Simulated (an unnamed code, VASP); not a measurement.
# Cross-check of Ni3C (graphene on Ni(111)) between VASP and the unnamed code

Wanted: the spread between two codes on one cell, functional and k mesh. The structure shown is the start of the unnamed-code relaxation below; VASP solves that cell, so the two are compared at the walk's first step.

Program: the unnamed code. Level of theory: plane waves, with VASP 6.6.1 beside it; PBE with D3(BJ). Results are calculated unless marked as measured.

### Step 1. Set-up

The cell holds 8 atoms: 6 Ni and 2 C. Its edges and angles: a = 2.489 Å, b = 2.489 Å, c = 31.361 Å, α = 90.0°, β = 90.0°, γ = 120.0°. Vacuum lies along c.

### Step 2. The unnamed code: relaxation, PBE with D3(BJ)

The unnamed code runs on its default PAW (the set named soft_2) files.

The two programs are compared at the cell with which this relaxation starts, whose forces are those of its first step.

Contents of input.yaml:

```yaml
crystal:
  lattice:
    - [2.4890158698, 0.0, 0.0]
    - [-1.2445079349, 2.1555509736, 0.0]
    - [0.0, 0.0, 31.3613647377]
  atoms:
    - { symbol: Ni, position: [0.33333333, 0.66666667, 0.2869773071], spin: 0.7 }
    - { symbol: Ni, position: [0.66666667, 0.33333333, 0.3517791091], spin: 0.7 }
    - { symbol: Ni, position: [0.0, 0.0, 0.4165809111], spin: 0.7 }
    - { symbol: Ni, position: [0.33333333, 0.66666667, 0.4813827131], spin: 0.7 }
    - { symbol: Ni, position: [0.66666667, 0.33333333, 0.546184515], spin: 0.7 }
    - { symbol: Ni, position: [0.0, 0.0, 0.610986317], spin: 0.7 }
    - { symbol: C, position: [0.6666666667, 0.3333333333, 0.7130226929] }
    - { symbol: C, position: [0.3333333334, 0.6666666666, 0.7130226929] }
magnetization:
  spin_polarized: true
hamiltonian:
  xc: pbe
  dispersion: d3bj
kpoints:
  mp_grid: { grid: [18, 18, 1] }
scf:
  occupations: { method: methfessel_paxton, width: 0.1 }
  convergence: { dr2_threshold: 1.0e-09 }
efield:
  axis: 3
  dipole_correction: true
relax:
  f_tol: 0.015
  max_steps: 60
  constraints: [{ sites: [0, 1, 2, 3] }]
output:
  write_potential: true
  write_density: true
  volumetric_format: npy
```

Launch:

```console
$ dft run input.yaml --threads 8 --pin off --max-ram 16384MiB --backend cpu --events-out ev --progress --plain --runs-dir out
```

Numbers of over 12 decimals in the logs are rounded to 6 here.

What it wrote:

```text
Engine: dft, aarch64-unknown-linux-gnu
Pseudopotentials: kind: paw
Pseudopotential: Ni, paw, valence charge 18, recommended cutoff 420 eV (normal), Ni.paw
Pseudopotential: C, paw, valence charge 4, recommended cutoff 420 eV (normal), C.paw
Functional definition: PBE
  parameter kappa = 0.804
  parameter beta = 0.066725
  exchange = pbe_x(kappa = kappa, mu = beta*pi^2/3)
  correlation = pbe_c(beta = beta)
Crystal: 8 atoms, lattice volume = 168.260 Å³
Basis set: ecut = 420 eV, 3159 PW (Γ), exchange–correlation on 36×36×432 points (8 copies of the dense FFT grid, shifted against one another)
Bands: 73, of which v1, the nominal top of the filled ones, is band 58 counted from 1 (57 counted from 0)
Symmetry: 6 space group operations
k-points: 37 of 324 (time reversal used)
Non-local potential: Ni, projectors of the file, l = 0: 3, l = 1: 2, l = 2: 3, l = 3: 1
Non-local potential: C, projectors of the file, l = 0: 2, l = 1: 2, l = 2: 1
PAW form: soft (Blöchl's): semilocal exchange-correlation on the pseudo side does not see the compensation charge
PAW one-centre angular grid: Ni, 590 points (default); XC on 64 Gauss nodes
PAW one-centre angular grid: C, 110 points (default); XC on 64 Gauss nodes
Starting moments: Σ|m| = 4.2 μB on 6 of 8 sites
Initial wavefunctions: pseudopotential atomic-orbital guess
Functional: x = pbe(κ = 0.804, μ = 0.219515), c = pbe(β = 0.066725)
SCF iter   1: F=—  HF=-35537.013010 eV  |F-HF|=—  |Δ(HF+E_count)|=         —  Δρ=4.07e-2 (↑2.28e-2 ↓4.07e-2)  dr2=6.01e0  dr2_m=4.58e-1  M=4.517 μB ∫|m|=4.752 μB  β_m=1.00  ethr=3.10e-3  p=-0.000 e·Å  D=-3.50e-6 V/Å  ΔV_dip=0.00 eV  dr2_dipole=1.55e-1  V_vac-E_F(+/−)=7.34/7.34 eV  ⟨swp⟩=9.2  Hψ=25395  notcnv=0  defer=117
Mixer restart at iter 1: flushing history
efield: sawtooth ramp at fractional position 0.9500 (placed from the atoms, in the widest stretch of the axis that holds none; the zero of the levels goes with the place), width 0.1000; the density the first Hamiltonian is built on has a dipole p = -0.000 e·Å; the dipole correction subtracts the counter field D = -3.50e-6 V/Å, which shifts the + side's vacuum level by +0.00 eV against the − side's; the planar-averaged density in the ramp window peaks in size at 1.3e-5 e/Å³
preconditioner: auto → LDOS  [metal: Δε(μ)=0.001 eV  Ē_g=8.283 eV  σ=0.100 eV  W_gap=0.01  n_scr=24 (ndim 8)  ℏωp=23.6 eV  f_vac=0.474  D(μ)=12.38/eV (n_scr^D=162)]
spin=Collinear: LDOS preconditioning applied to the charge; magnetization (m = ρ↑ − ρ↓) channel mixes plain (no charge-response kernel on spin).
SCF iter   2: F=—  HF=-35537.209161 eV  |F-HF|=—  |Δ(HF+E_count)|=   1.96e-1  Δρ=1.75e-2 (↑1.75e-2 ↓1.67e-2)  dr2=2.02e0  dr2_m=5.15e-3  M=4.386 μB ∫|m|=4.849 μB  β_m=0.35  ethr=3.10e-3  p=0.018 e·Å  D=1.95e-2 V/Å  ΔV_dip=-0.61 eV  dr2_dipole=3.67e-1  V_vac-E_F(+/−)=5.94/6.55 eV  ⟨swp⟩=2.3  Hψ=8958  notcnv=0  defer=455
density mixer auto → msr1: a metal under ldos (density of states about μ 3.25 of a free-electron gas's, 24 screened modes)
SCF iter   3: F=—  HF=-35539.103217 eV  |F-HF|=—  |Δ(HF+E_count)|=    1.89e0  Δρ=9.28e-3 (↑9.04e-3 ↓9.28e-3)  dr2=5.50e-1  dr2_m=4.53e-3  M=4.338 μB ∫|m|=4.855 μB  β_m=0.54  ethr=1.74e-3  p=0.033 e·Å  D=3.56e-2 V/Å  ΔV_dip=-1.12 eV  dr2_dipole=9.35e-2  V_vac-E_F(+/−)=4.93/6.04 eV  ⟨swp⟩=2.7  Hψ=8843  notcnv=0  defer=462
SCF iter   4: F=—  HF=-35541.182746 eV  |F-HF|=—  |Δ(HF+E_count)|=    2.08e0  Δρ=8.95e-3 (↑5.58e-3 ↓8.95e-3)  dr2=2.80e-1  dr2_m=7.67e-3  M=4.161 μB ∫|m|=4.775 μB  β_m=0.64  ethr=4.74e-4  p=0.049 e·Å  D=5.26e-2 V/Å  ΔV_dip=-1.65 eV  dr2_dipole=5.97e-2  V_vac-E_F(+/−)=3.79/5.44 eV  ⟨swp⟩=2.8  Hψ=9134  notcnv=0  defer=508
SCF iter   5: F=—  HF=-35541.486907 eV  |F-HF|=—  |Δ(HF+E_count)|=         —  Δρ=5.19e-3 (↑2.44e-3 ↓5.19e-3)  dr2=8.52e-2  dr2_m=7.29e-3  M=4.037 μB ∫|m|=4.631 μB  β_m=0.64  ethr=2.41e-4  p=0.037 e·Å  D=4.03e-2 V/Å  ΔV_dip=-1.26 eV  dr2_dipole=2.95e-2  V_vac-E_F(+/−)=4.01/5.27 eV  ⟨swp⟩=2.1  Hψ=8405  notcnv=0  defer=500
SCF iter   6: F=—  HF=-35541.526924 eV  |F-HF|=—  |Δ(HF+E_count)|=   4.00e-2  Δρ=3.44e-3 (↑2.22e-3 ↓3.44e-3)  dr2=3.94e-2  dr2_m=1.32e-3  M=4.006 μB ∫|m|=4.589 μB  β_m=0.60  ethr=7.35e-5  p=0.031 e·Å  D=3.33e-2 V/Å  ΔV_dip=-1.04 eV  dr2_dipole=5.05e-3  V_vac-E_F(+/−)=4.14/5.18 eV  ⟨swp⟩=2.0  Hψ=8363  notcnv=0  defer=509
SCF iter   7: F=—  HF=-35541.520380 eV  |F-HF|=—  |Δ(HF+E_count)|=   6.54e-3  Δρ=2.15e-3 (↑1.76e-3 ↓2.15e-3)  dr2=1.89e-2  dr2_m=3.57e-4  M=4.007 μB ∫|m|=4.587 μB  β_m=0.56  ethr=3.40e-5  p=0.028 e·Å  D=3.03e-2 V/Å  ΔV_dip=-0.95 eV  dr2_dipole=3.55e-3  V_vac-E_F(+/−)=4.22/5.17 eV  ⟨swp⟩=2.0  Hψ=8375  notcnv=0  defer=508
[...]
SCF 5 converged in 24 iterations: F = -35541.510446 eV  dr2 = 2.76e-10
relax step   5: F+E_penalty+E_count = -35541.51044647 eV  Δ(F+E_penalty+E_count) = -1.748e-4 eV  max|allowed force component| = 1.302e-3 eV/Å  Δτ_max = 0.0386 Å  (24 SCF iters, accepted)
NSCF: frozen V_eff on 37 k-points
the band table was solved once a step of the walk had ended and its energy, with any forces and stress, was formed, with the checks that follow a solve (28553 applications of the Hamiltonian). They found nothing against the state; the energy, forces and stress were not computed again (output.eigenvalues in the input reference)
WARN: The output density's exchange-correlation potential varies sharply where the density is thin. Do not read a vacuum level from v_tot or v_xc, or from such a field of the output density. On a cell that repeats whose density bears no net charge and no dipole along the vacuum's axis use v_es (v_loc + v_h of the components); under efield.dipole_correction with no amplitude use v_es + v_field, which holds any externa [...]
SCF converged after 24 iterations
Stability not checked: this state was not tested for a lower state beside it, because cold or Methfessel-Paxton smearing, or corrected tetrahedra, fill the levels in a way that the test cannot read (fill_not_monotonic; see scf.lower_state_search)
Magnetization: 3.9984 μB (59.9992 up, 56.0008 down)
Absolute magnetization: 4.5888 μB (∫|ρ↑−ρ↓|, with the PAW one-centre terms)
Spin contamination: 0.0562 ħ² per cell (⟨S²⟩ above its minimum at these occupations)
Per-site moments (μB) at R_I (Å): [(0.732098, 1.026719), (0.721336, 1.026719), (0.678618, 1.026719), (0.680176, 1.012583), (0.719846, 1.011087), (0.712644, 1.011087), (-0.000202744, 0.592777), (0.000280591, 0.592777)]
Free energy (F): -35541.510446 eV
Harris-Foulkes:  -35541.510446 eV  (|F-HF|=4.07e-10)
Internal energy: -35541.510812 eV  (E = F + TS)
E sigma→0 (E₀):  -35541.510538 eV
Entropy (-TS):   0.000366 eV (0.046 meV/atom)
Fermi energy:    5.441843 eV
Dipole field:    D = 0.022479 V/Å  (p = 0.020902 e·Å, saw-weighted, corrected)
Work function:   Φ+ = 4.3509 eV   Φ− = 5.0559 eV
Levels:          The Fermi level and band energies are counted from a zero that moves with the ramp; work functions are not
--- Per-component energies (eV) ---
  E_band       = -3103.514972
  E_kinetic    = 1871.015765
  E_local      = -404511.868197  (includes V_loc(G=0)·N_el)
  E_nonlocal   = 3872.125317
  E_hartree    = 199802.092106
  E_xc         = -601.881637
  E_vxc        = -770.957349  (∫ρ·V_xc dr)
  E_paw        = -9980.216293  (= ΣΔE_a)
  E_vpaw       = -3170.748738  (= ΣTr[D̂ρ^β])
  E_aug_tail   = 0.003261  (compensation charges beyond the density's cutoff)
  E_efield     = 0.000235  (sawtooth field / dipole correction)
  E_vefield    = 2.733552  (∫n·V_field dr)
  E_ewald      = 174009.868265
  E_disp       = -2.649633  (pairwise vdW)
  E_smearing   = 0.000366  (= −TS)
  E_closure    = 0.000000  (closes the sum)
  Σ components = -35541.510446   (vs F -35541.510446, Δ=0.00e0)
--- Forces (eV/Å), atoms counted from 1 ---
  atom   1  Ni     0.00000000    -0.00000000     0.25312955
  atom   2  Ni    -0.00000000     0.00000000    -0.01540891
  atom   3  Ni     0.00000000    -0.00000000    -0.02685246
  atom   4  Ni    -0.00000000     0.00000000    -0.21143893
  atom   5  Ni     0.00000000    -0.00000000    -0.00087255
  atom   6  Ni    -0.00000000     0.00000000     0.00130212
  atom   7  C      0.00000000     0.00000000     0.00009853
  atom   8  C      0.00000000    -0.00000000     0.00004226
  max |Σ_I F_I| component: 3.95e-7 eV/Å
--- Band table (eV; the first three rows and the last of 74) ---
  k-point 0 ↑: bands = [... 54 lower, 4.1201, 4.2343, 4.2343, 4.4871, 4.4871, 4.7079, 4.7079, 4.7881, ... 11 higher]
  k-point 1 ↑: bands = [... 54 lower, 4.1440, 4.2483, 4.2929, 4.4144, 4.4897, 4.4935, 4.7087, 4.7322, ... 11 higher]
  k-point 2 ↑: bands = [... 54 lower, 4.1257, 4.1291, 4.1970, 4.2776, 4.4955, 4.5053, 4.7108, 4.7978, ... 11 higher]
  k-point 36 ↓: bands = [... 54 lower, 5.4428, 5.4551, 5.5275, 5.5359, 5.5452, 10.4004, 10.4010, 10.4331, ... 11 higher]
--- Relaxed structure (5 steps of the walk, 5 accepted, 0 SCFs on fresh bases) ---
  F+E_penalty+E_count = -35541.51044647 eV   max|allowed force component| = 1.302e-3 eV/Å
  atoms:
    - { symbol: Ni, position: [0.333333, 0.666667, 0.2869773071] }
    - { symbol: Ni, position: [0.666667, 0.333333, 0.3517791091] }
    - { symbol: Ni, position: [2.197316402796251e-17, -8.326672684688674e-17, 0.4165809111] }
    - { symbol: Ni, position: [0.333333, 0.666667, 0.481383] }
    - { symbol: Ni, position: [0.666667, 0.333333, 0.544842] }
    - { symbol: Ni, position: [1.7404022396209293e-17, -8.32667268468867e-17, 0.608158] }
    - { symbol: C, position: [0.666667, 0.333333, 0.713521] }
    - { symbol: C, position: [0.333333, 0.666667, 0.713522] }
```

Run time: 2.3 min. Hardware: 8 threads of Arm Neoverse V1, shared host; peak memory 1.2 GiB.

(Continued in part 2 of 2.)

[Lines on the potential files, build, host, timing and source positions are cut from VASP's logs without a mark.]

[Logs are printed without paths, hosts, clocks, repeated set-up lines and the standing remarks that a program may print on its own settings, such as how far it seeks lower states.]

[Hosts, paths, dates, database ids (printed as entryN), source tags and the programs' standing remarks are cut or masked in the printed files.]

[VASP runs that did not converge can be left out without a line of their own.]
